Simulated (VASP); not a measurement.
# Ba3Y (Fm-3m) in VASP: a series of runs

Ba3Y is run at these levels: r2SCAN; tasks: single point.

Everything below comes from runs of VASP 6.6.1. Logs are shortened: lines on timing, memory, paths and dates and some standing lists are left out, and cuts for length are marked.

### 1 The cell of the first run

It takes space group Fm-3m (No. 225, cubic). Conventional cell: a = 9.380 Å, b = 9.380 Å, c = 9.380 Å, α = 90.00°, β = 90.00°, γ = 90.00°. Y (site symmetry m-3m) has 14 Ba at 4.06 to 4.69 Å within 5.3 Å. Ba (site symmetry m-3m) has 8 Ba at 4.06 Å and 6 Y at 4.69 Å within 5.3 Å. Within 5.3 Å of Ba (site symmetry -43m) lie 4 Y at 4.06 Å and 10 Ba at 4.06 to 4.69 Å.

### 2 Single point, r2SCAN

Input file POSCAR:

```
Ba3Y
1.0
    0.0000000000      4.6898519210      4.6898519210
    4.6898519210      0.0000000000      4.6898519210
    4.6898519210      4.6898519210      0.0000000000
Y Ba
1 3
Direct
    0.0000000000      0.0000000000      0.0000000000
    0.5000000000      0.5000000000      0.5000000000
    0.2500000000      0.2500000000      0.2500000000
    0.7500000000      0.7500000000      0.7500000000
```

Input file INCAR.step1:

```
SYSTEM = Ba3Y
PREC = Accurate
ENCUT = 520
ISMEAR = -1
SIGMA = 0.05
LREAL = .False.
LASPH = .True.
NELM = 60
NBANDS = 28
GGA = PE
ALGO = Normal
EDIFF = 1E-4
LWAVE = .True.
LCHARG = .False.
```

Input file INCAR.step2:

```
SYSTEM = Ba3Y
PREC = Accurate
ENCUT = 520
EDIFF = 1E-6
ISMEAR = -1
SIGMA = 0.05
LREAL = .False.
LASPH = .True.
NELM = 60
ALGO = Normal
ISIF = 2
LWAVE = .False.
LCHARG = .True.
METAGGA = R2SCAN
LMIXTAU = .True.
LELF = .True.
LVHAR = .True.
NBANDS = 28
ISTART = 1
```

Input file KPOINTS:

```
regular mesh
0
Gamma
  3 3 3
  0 0 0
```

Potentials or basis: VASP PAW PBE potentials, release 64 (Y_sv, Ba_sv).

The run is started by

```console
$ cat potpaw_PBE.64/Y_sv/POTCAR potpaw_PBE.64/Ba_sv/POTCAR > POTCAR
$ cp INCAR.step1 INCAR
$ mpirun -np 1 vasp_std > vasp.out
$ cp INCAR.step2 INCAR
$ mpirun -np 1 vasp_std > vasp.out
```

OUTCAR:

```text
SYSTEM = Ba3Y
   PREC = Accurate
   ENCUT = 520
   EDIFF = 1E-6
   ISMEAR = -1
   LREAL = .False.
   LASPH = .True.
   NELM = 60
   ISIF = 2
   METAGGA = R2SCAN
   ISTART = 1

 ion  position               nearest neighbor table
   1  0.000  0.000  0.000-   4 4.06   4 4.06   4 4.06   3 4.06   4 4.06   3 4.06   3 4.06   3 4.06

   2  0.500  0.500  0.500-   3 4.06   3 4.06   3 4.06   3 4.06   4 4.06   4 4.06   4 4.06   4 4.06

   3  0.250  0.250  0.250-   1 4.06   1 4.06   1 4.06   1 4.06   2 4.06   2 4.06   2 4.06   2 4.06
                             4 4.69   4 4.69   4 4.69   4 4.69   4 4.69   4 4.69
   4  0.750  0.750  0.750-   2 4.06   2 4.06   2 4.06   1 4.06   2 4.06   1 4.06   1 4.06   1 4.06
                             3 4.69   3 4.69   3 4.69   3 4.69   3 4.69   3 4.69

  LATTYP: Found a face centered cubic cell.
 ALAT       =     9.3797038420

  Lattice vectors:

 A1 = (   0.0000000000,   4.6898519210,   4.6898519210)
 A2 = (   4.6898519210,   0.0000000000,   4.6898519210)
 A3 = (   4.6898519210,   4.6898519210,   0.0000000000)

Analysis of symmetry for initial positions (statically):
=====================================================================
 Subroutine PRICEL returns:
 Original cell was already a primitive cell.

 Routine SETGRP: Setting up the symmetry group for a
 face centered cubic supercell.

 Subroutine GETGRP returns: Found 48 space group operations
 (whereof 48 operations were pure point group operations)
 out of a pool of 48 trial point group operations.

The static configuration has the point symmetry O_h .

Analysis of symmetry for dynamics (positions and initial velocities):
=====================================================================
 Subroutine PRICEL returns:
 Original cell was already a primitive cell.

 Routine SETGRP: Setting up the symmetry group for a
 face centered cubic supercell.

 Subroutine GETGRP returns: Found 48 space group operations
 (whereof 48 operations were pure point group operations)
 out of a pool of 48 trial point group operations.

The dynamic configuration has the point symmetry O_h .

 Subroutine INISYM returns: Found 48 space group operations
 (whereof 48 operations are pure point group operations),
 and found     1 'primitive' translations

----------------------------------------------------------------------------------------

                                     Primitive cell

  volume of cell :     206.3039

  direct lattice vectors                    reciprocal lattice vectors
     0.000000000  4.689851921  4.689851921    -0.106613174  0.106613174  0.106613174
     4.689851921  0.000000000  4.689851921     0.106613174 -0.106613174  0.106613174
     4.689851921  4.689851921  0.000000000     0.106613174  0.106613174 -0.106613174

  length of vectors
     6.632452192  6.632452192  6.632452192     0.184659435  0.184659435  0.184659435

  position of ions in fractional coordinates (direct lattice)
     0.000000000  0.000000000  0.000000000
     0.500000000  0.500000000  0.500000000
     0.250000000  0.250000000  0.250000000
     0.750000000  0.750000000  0.750000000

  ion indices of the primitive-cell ions
   primitive index   ion index
                 1           1
                 2           2
                 3           3
                 4           4

----------------------------------------------------------------------------------------

 KPOINTS: regular mesh

Automatic generation of k-mesh.
 Grid dimensions read from file:
 generate k-points for:    3    3    3

 Generating k-lattice:

  Cartesian coordinates                     Fractional coordinates (reciprocal lattice)
    -0.035537725  0.035537725  0.035537725     0.333333333  0.000000000  0.000000000
     0.035537725 -0.035537725  0.035537725     0.000000000  0.333333333  0.000000000
     0.035537725  0.035537725 -0.035537725     0.000000000  0.000000000  0.333333333

  Length of vectors
     0.061553145  0.061553145  0.061553145

  Shift w.r.t. Gamma in fractional coordinates (k-lattice)
     0.000000000  0.000000000  0.000000000

 Subroutine IBZKPT returns following result:
 ===========================================

 Found      4 irreducible k-points:

 Following reciprocal coordinates:
            Coordinates               Weight
  0.000000  0.000000  0.000000      1.000000
  0.333333  0.000000  0.000000      8.000000
  0.333333  0.333333  0.000000      6.000000
 -0.333333  0.333333  0.000000     12.000000
   k-points           NKPTS =      4   k-points in BZ     NKDIM =      4   number of bands    NBANDS=     28
   number of dos      NEDOS =    301   number of ions     NIONS =      4
   total plane-waves  NPLWV = 125000
   dimension x,y,z NGX =    50 NGY =   50 NGZ =   50
   dimension x,y,z NGXF=   100 NGYF=  100 NGZF=  100
   ions per type =               1   3
   NGX,Y,Z   is equivalent  to a cutoff of  12.53, 12.53, 12.53 a.u.
   NGXF,Y,Z  is equivalent  to a cutoff of  25.07, 25.07, 25.07 a.u.
 SYSTEM =  Ba3Y
   PREC   = accura    normal or accurate (medium, high low for compatibility)
   ISTART =      1    job   : 0-new  1-cont  2-samecut
   ICHARG =      0    charge: 1-file 2-atom 10-const
   ISPIN  =      1    spin polarized calculation?
   LNONCOLLINEAR =      F non collinear calculations
   LSORBIT =      F    spin-orbit coupling
   LASPH  =      T    aspherical Exc in radial PAW
   ENCUT  =  520.0 eV  38.22 Ry    6.18 a.u.  12.33 12.33 12.33*2*pi/ulx,y,z
   NELM   =     60;   NELMIN=  2; NELMDL=  0     # of ELM steps
   EDIFF  = 0.1E-05   stopping-criterion for ELM
   LREAL  =      F    real-space projection
   EDIFFG = 0.1E-04   stopping-criterion for IOM
   NSW    =      0    number of steps for IOM
   IBRION =     -1    ionic relax: 0-MD 1-quasi-New 2-CG
   NFREE  =      0    steps in history (QN), initial steepest desc. (CG)
   ISIF   =      2    stress and relaxation
   ISYM   =      2    0-nonsym 1-usesym 2-fastsym
   POTIM  = 0.5000    time-step for ionic-motion
   TEBEG  =    0.0;   TEEND  =   0.0 temperature during run
   PSTRESS=    0.0 pullay stress
   NELECT =      41.0000    total number of electrons
   NUPDOWN=      -1.0000    fix difference up-down
   EMIN   =  10.00;   EMAX   =-10.00  energy-range for DOS
   EFERMI =   0.00;   METHOD = LEGACY
   ISMEAR =    -1;   SIGMA  =   0.05  broadening in eV -4-tet -1-fermi 0-gaus
   EFERMI_NEDOS =   21; number of points for ismear=-14 and -15
   IALGO  =     38    algorithm
   IMIX   =      4    mixing-type and parameters
     AMIX     =   0.40;   BMIX     =  1.00
     AMIX_MAG =   1.60;   BMIX_MAG =  1.00
  volume/ion in A,a.u.               =      51.58       348.05
  Fermi-wavevector in a.u.,A,eV,Ry     =   0.955360  1.805368 12.418207  0.912712
  Thomas-Fermi vector in A             =   2.084190
   LORBIT       =      0    0 simple, 1 ext, 2 COOP (PROOUT), +10 PAW based schemes
   METAGGA = R2SCAN    functional components
   LHFCALC =     F    Hartree Fock is set to
   AEXX    =    0.0000 exact exchange contribution
   IVDW    =     0    specifies the selected vdW correction
   LEPSILON=     F    determine dielectric tensor
   LRPA    =     F    only Hartree local field effects (RPA)
 non-spin polarized calculation
  energy-cutoff  :      520.00
  volume of cell :      206.30
 maximum number of plane-waves:      5601
 NGX is ok and might be reduce to    50
   NGX = 25   NGY = 25   NGZ = 25

 number of electron      41.0000000 magnetization

 Free energy of the ion-electron system (eV)
  ---------------------------------------------------
  ext. energy  EPLUGINS =         0.00000000
  ---------------------------------------------------
  free energy    TOTEN  =       -98.72318259 eV

  energy without entropy =      -98.66285815  energy(sigma->0) =      -98.69302037

 E-fermi :   2.2745     XC(G=0):  -8.4859

 val. band max:        1.9382401157   @ k =   0.3333   0.3333   0.0000
 cond. band min:       2.2761711163   @ k =   0.3333   0.0000   0.0000
 fundamental gap:      0.3379310006
 Fermi energy:         2.2745035879

 k-point     1 :       0.0000    0.0000    0.0000
  band No.  band energies     occupation
      1     -43.3095      2.00000
      2     -27.4214      2.00000
      3     -27.2525      2.00000
      4     -27.2496      2.00000
      5     -22.5796      2.00000
      6     -22.5795      2.00000
[... 20 lines left out ...]
     27       4.2826      0.00000
     28       4.2826      0.00000

 k-point     2 :       0.3333    0.0000    0.0000
  band No.  band energies     occupation
      1     -43.3095      2.00000
      2     -27.4064      2.00000
      3     -27.2613      2.00000
      4     -27.2565      2.00000
      5     -22.5796      2.00000
      6     -22.5796      2.00000
[... 20 lines left out ...]
     27       3.6309      0.00000
     28       3.9644      0.00000

 k-point     3 :       0.3333    0.3333    0.0000
  band No.  band energies     occupation
      1     -43.3095      2.00000
      2     -27.4011      2.00000
      3     -27.2643      2.00000
      4     -27.2590      2.00000
      5     -22.5798      2.00000
      6     -22.5797      2.00000
[... 20 lines left out ...]
     27       4.1640      0.00000
     28       4.1640      0.00000

 k-point     4 :      -0.3333    0.3333    0.0000
  band No.  band energies     occupation
      1     -43.3095      2.00000
      2     -27.3952      2.00000
      3     -27.2658      2.00000
      4     -27.2637      2.00000
      5     -22.5797      2.00000
      6     -22.5794      2.00000
[... 20 lines left out ...]
     27       3.6195      0.00000
     28       3.8078      0.00000

------------------------ aborting loop because EDIFF is reached ----------------------------------------

  FORCE on cell =-STRESS in cart. coord.  units (eV):
  Direction    XX          YY          ZZ          XY          YZ          ZX
  --------------------------------------------------------------------------------------
  -------------------------------------------------------------------------------------
  Total        0.4278015      0.4278015      0.4278015     -0.0000000     -0.0000000     -0.0000000
  in kB        3.3223511      3.3223511      3.3223511     -0.0000000     -0.0000000     -0.0000000
  external PRESSURE =       3.3223511 kB  Pullay stress =       0.0000000 kB

 VOLUME and BASIS-vectors are now :
 -----------------------------------------------------------------------------
  energy-cutoff  :      520.00
  volume of cell :      206.30
      direct lattice vectors                 reciprocal lattice vectors
     0.000000000  4.689851921  4.689851921    -0.106613174  0.106613174  0.106613174
     4.689851921  0.000000000  4.689851921     0.106613174 -0.106613174  0.106613174
     4.689851921  4.689851921  0.000000000     0.106613174  0.106613174 -0.106613174

 POSITION                                       TOTAL-FORCE (eV/Angst)
 -----------------------------------------------------------------------------------
      0.00000      0.00000      0.00000         0.000000      0.000000      0.000000
      4.68985      4.68985      4.68985         0.000000      0.000000      0.000000
      2.34493      2.34493      2.34493        -0.000000      0.000000     -0.000000
      7.03478      7.03478      7.03478         0.000000     -0.000000      0.000000
 -----------------------------------------------------------------------------------
    total drift:                               -0.000000      0.000000      0.000000

  FREE ENERGIE OF THE ION-ELECTRON SYSTEM (eV)
  ---------------------------------------------------
  free  energy   TOTEN  =       -98.7231825873 eV

  energy  without entropy=      -98.6628581539  energy(sigma->0) =      -98.69302037
```

Wall time 2.8 min (1 thread of Intel Xeon Platinum 8259CL at 2.50GHz (Skylake/Cascade Lake), shared host); peak memory 0.4 GiB.

Results:

```
Free energy : -98.7232 eV
Pressure    : 0.3 GPa
```

Caveat: the k points lie up to 0.39 Å⁻¹ apart; the PAW data sets were made with another functional, which shifts forces and pressure a little; spin-orbit coupling is left out, which moves the levels of the heavy elements.

### 3 Single point, r2SCAN

This run uses another cell than the first one, of 52.63 Å³/atom, 1.020 times its volume.

Input file POSCAR:

```
Ba3Y
1.0
    0.0000000000      4.7215410710      4.7215410710
    4.7215410710      0.0000000000      4.7215410710
    4.7215410710      4.7215410710      0.0000000000
Y Ba
1 3
Direct
    0.0000000000      0.0000000000      0.0000000000
    0.5000000000      0.5000000000      0.5000000000
    0.2500000000      0.2500000000      0.2500000000
    0.7500000000      0.7500000000      0.7500000000
```

Input file INCAR.step1:

```
ALGO = Normal ; EDIFF = 1E-4
ENCUT = 520 ; GGA = PE
ISMEAR = -1 ; LASPH = True
LCHARG = False ; LREAL = False
LWAVE = True ; NBANDS = 28
NELM = 60 ; PREC = Accurate
SIGMA = 0.05
```

Input file INCAR.step2:

```
ALGO = Normal ; EDIFF = 1E-6
ENCUT = 520 ; ISIF = 2
ISMEAR = -1 ; ISTART = 1
LASPH = True ; LCHARG = False
LMIXTAU = True ; LREAL = False
LWAVE = False ; METAGGA = R2SCAN
NBANDS = 28 ; NELM = 60
PREC = Accurate ; SIGMA = 0.05
```

Input file KPOINTS:

```
k-points
0
Gamma
  3 3 3
```

Potentials or basis: VASP PAW PBE potentials, release 64 (Y_sv, Ba_sv).

The run is started by

```console
$ cat potpaw_PBE.64/Y_sv/POTCAR potpaw_PBE.64/Ba_sv/POTCAR > POTCAR
$ cp INCAR.step1 INCAR
$ mpirun -np 1 vasp_std > vasp.out
$ cp INCAR.step2 INCAR
$ mpirun -np 1 vasp_std > vasp.out
```

It took 2.8 min on 1 thread of Intel Xeon Platinum 8259CL at 2.50GHz (Skylake/Cascade Lake), shared host; peak memory 0.39 GiB.

It converged, with:

```yaml
Free_energy: -98.7281 eV
Pressure: 0.0 GPa
```

Levels at points of the mesh, in eV from the Fermi level:
```
           k point  band 16  band 17  band 18  band 19  band 20  band 21  band 22  band 23  band 24  band 25
(0.00, 0.00, 0.00)   -14.21    -3.47    -0.98    -0.98     0.10     0.10     0.10     0.48     0.48     0.48
```

Caveat: the k points lie up to 0.38 Å⁻¹ apart; the PAW data sets were made with another functional, which shifts forces and pressure a little; spin-orbit coupling is left out, which moves the levels of the heavy elements.

### 4 Single point, r2SCAN

This run uses another cell than the first one, of 53.68 Å³/atom, 1.041 times its volume.

Input file POSCAR:

```
Ba3Y
1.0
    0.0000000000      4.7528104661      4.7528104661
    4.7528104661      0.0000000000      4.7528104661
    4.7528104661      4.7528104661      0.0000000000
Y Ba
1 3
Direct
    0.0000000000      0.0000000000      0.0000000000
    0.5000000000      0.5000000000      0.5000000000
    0.2500000000      0.2500000000      0.2500000000
    0.7500000000      0.7500000000      0.7500000000
```

Input file INCAR.step1:

```
SYSTEM = Ba3Y
ALGO = Normal
EDIFF = 1E-4
ENCUT = 520
GGA = PE
ISMEAR = -1
LASPH = .True.
LCHARG = .False.
LREAL = .False.
LWAVE = .True.
NBANDS = 28
NELM = 60
PREC = Accurate
SIGMA = 0.05
```

Input file INCAR.step2:

```
SYSTEM = Ba3Y
ALGO = Normal
EDIFF = 1E-7
ENCUT = 520
ISIF = 2
ISMEAR = -1
ISTART = 1
LASPH = .True.
LCHARG = .True.
LELF = .True.
LMIXTAU = .True.
LREAL = .False.
LVHAR = .True.
LWAVE = .False.
METAGGA = R2SCAN
NBANDS = 28
NELM = 60
PREC = Accurate
SIGMA = 0.05
```

Input file KPOINTS:

```
k-points
0
Gamma
  3 3 3
  0 0 0
```

The run is started by

```console
$ cat potpaw_PBE.64/Y_sv/POTCAR potpaw_PBE.64/Ba_sv/POTCAR > POTCAR
$ cp INCAR.step1 INCAR
$ mpirun -np 1 vasp_std > vasp.out
$ cp INCAR.step2 INCAR
$ mpirun -np 1 vasp_std > vasp.out
```

Run time: 3.4 min. Hardware: 1 thread of Intel Xeon Platinum 8259CL at 2.50GHz (Skylake/Cascade Lake), shared host; peak memory 0.4 GiB.

It converged, with:

```
Free energy : -98.7253 eV
Pressure    : -0.3 GPa
```

Levels at points of the mesh, in eV from the Fermi level:
```csv
k point,band 18,band 19,band 20,band 21,band 22,band 23
"(0.00, 0.00, 0.00)",-0.94,-0.94,0.10,0.10,0.10,0.46
```

Caveat: the k points lie up to 0.38 Å⁻¹ apart; the PAW data sets were made with another functional, which shifts forces and pressure a little; spin-orbit coupling is left out, which moves the levels of the heavy elements.

### 5 Summary

| cell | gap on the mesh (eV) | pressure (GPa) |
| --- | --- | --- |
| a = 6.632 Å, angles 60.0°, 4 atoms | none | 0.3 |
| a = 6.677 Å, angles 60.0°, 4 atoms | none | 0.0 |
| a = 6.721 Å, angles 60.0°, 4 atoms | none | -0.3 |

Alike in all rows: task single point; level r2SCAN; potentials or basis VASP PAW PBE potentials, release 64 (Y_sv, Ba_sv); no spin polarisation; k mesh 3 × 3 × 3; cutoff (eV) 520; smearing fermi-dirac 0.05 eV.

Caveats: all runs use coarse meshes; the PAW data sets were made with another functional, which shifts forces and pressure a little; spin-orbit coupling is left out, which moves the levels of the heavy elements.

Absolute energies hang on the potentials; compare differences alone.
